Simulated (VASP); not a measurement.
Runs of VASP 6.6.1 on YbGeBH (a cell with a defect). The cell holds a defect, 4 atoms: a = 3.997 Å, b = 3.959 Å, c = 4.277 Å, α = 91.35°, β = 91.89°, γ = 58.68°. The cell was built by a generator and needn't be a form met in nature.

```tsv
level	spin	U	gap on the mesh (eV)	pressure (GPa)	moment (μB)	largest force (eV/Å)
PBE+U	collinear, zero start	Yb f U = 3.12 eV	none	-9.6	0.00	1.92
PBE+U	collinear, zero start	Yb f U = 8.0 eV	none	-8.8	0.00	2.15
revPBE+U	collinear, zero start	Yb f U = 3.12 eV	none	-9.1	0.00	(a)
PBE+U	collinear, typed start	Yb f U = 3.12 eV	none	-10.2	0.00	(b)
```

Alike in all rows: task single point; potentials or basis VASP PAW PBE potentials, release 64 (B, H, Ge_d, Yb); cell as given; k mesh 5 × 5 × 4, shifted; cutoff (eV) 520; smearing fermi-dirac 0.1 eV; the mesh is coarse, so values aren't converged.

Task: Estimate the missing entries.

Result: (a) 1.94; (b) 1.93.

Caveats: all runs use coarse meshes; spin-orbit coupling is left out, which moves the levels of the heavy elements; the PAW data sets were made with another functional, which shifts forces and pressure a little (some runs).

A k mesh can miss the band edges, and the runs leave out spin-orbit coupling on Ge, Yb.

A gap of «none» marks a metal or a gap under the smearing width.

Wall-clock times with 4 atoms in the input: PBE+U single point (3 runs), 2.4 to 6.3 min each; revPBE+U single point, 13 min. They ran on one MPI rank of Intel Xeon 6975P-C (Granite Rapids) or Intel Xeon Platinum 8559C (Emerald Rapids). Launch command: `mpirun -np 1 vasp_std > vasp.out`. Each time covers all that its run computed. The hosts were shared with other jobs.
